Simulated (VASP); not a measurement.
VASP runs on ScCd (space group Pm-3m) share one base input (PBEsol GGA, plane waves, VASP's PBE PAW potentials (set 64)) and change the settings named in each case.

File KPOINTS:
```
K-points
0
G
8 8 8
0 0 0
```

File POSCAR:
```
ScCd
1
    3.5262600000     0.0000000000     0.0000000000
    0.0000000000     3.5262600000     0.0000000000
    0.0000000000     0.0000000000     3.5262600000
Sc Cd
1 1
Direct
  0.5000000000   0.5000000000   0.5000000000
  0.0000000000   0.0000000000   0.0000000000
```

### INCAR
```
EDIFF  =  1E-6   ! SCF stop (eV)
GGA  =  PS   ! PBEsol
PREC  =  Accurate
LASPH  =  .TRUE.   ! aspherical one-centre terms
LMAXMIX  =  4
ISIF  =  2
LREAL  =  .FALSE.
SYSTEM  =  ScCd
LWAVE  =  .FALSE.
ENCUT  =  300   ! plane-wave cut-off (eV)
LCHARG  =  .FALSE.
ALGO  =  Normal
NELM  =  100   ! most electronic steps
ISMEAR  =  -1   ! Fermi-Dirac
SIGMA  =  0.1
```

POTCAR, in this order: Sc_sv Cd (PBE.64 set). Program: vasp_std.

| change | E(σ→0) (eV/atom) | pressure (GPa) | −TS (eV) |
|---|---|---|---|
| base run | -4.2325 | -2.65 | -0.0659 |
| GGA removed, POTCAR Sc_sv Cd (LDA.64 set) | -4.4536 | (withheld) | (withheld) |
| GGA_COMPAT = .FALSE., LNONCOLLINEAR = .TRUE., LSORBIT = .TRUE., MAGMOM = 0.0 0.0 0.0 0.0 0.0 0.0, program vasp_ncl | -4.2510 | (withheld) | (withheld) |
| KPOINTS 1×1×1 Γ-centred mesh | -4.3960 | -13.95 | -0.2249 |

Task: Some entries are withheld; supply them.

Result: 
- GGA_COMPAT = .FALSE., LNONCOLLINEAR = .TRUE., LSORBIT = .TRUE., MAGMOM = 0.0 0.0 0.0 0.0 0.0 0.0, program vasp_ncl, pressure (GPa): -2.70
- GGA_COMPAT = .FALSE., LNONCOLLINEAR = .TRUE., LSORBIT = .TRUE., MAGMOM = 0.0 0.0 0.0 0.0 0.0 0.0, program vasp_ncl, −TS (eV): -0.0660
- GGA removed, POTCAR Sc_sv Cd (LDA.64 set), pressure (GPa): -5.42
- GGA removed, POTCAR Sc_sv Cd (LDA.64 set), −TS (eV): -0.0680

Energies of different potentials or functionals have different zeros.  At 300 eV the pressure can carry a Pulay error.

Left out are runs that ran out of time, are held back, or changed the cell or the kind of run, fixed moments of cells without a moment, rows past the twelfth, gaps on odd meshes, pressures of charged cells and columns that move by less than the noise.

The structure comes from a computed database's ScCd entry (Pm-3m); how it stands against other phases isn't given here. The cell was not relaxed at this level.
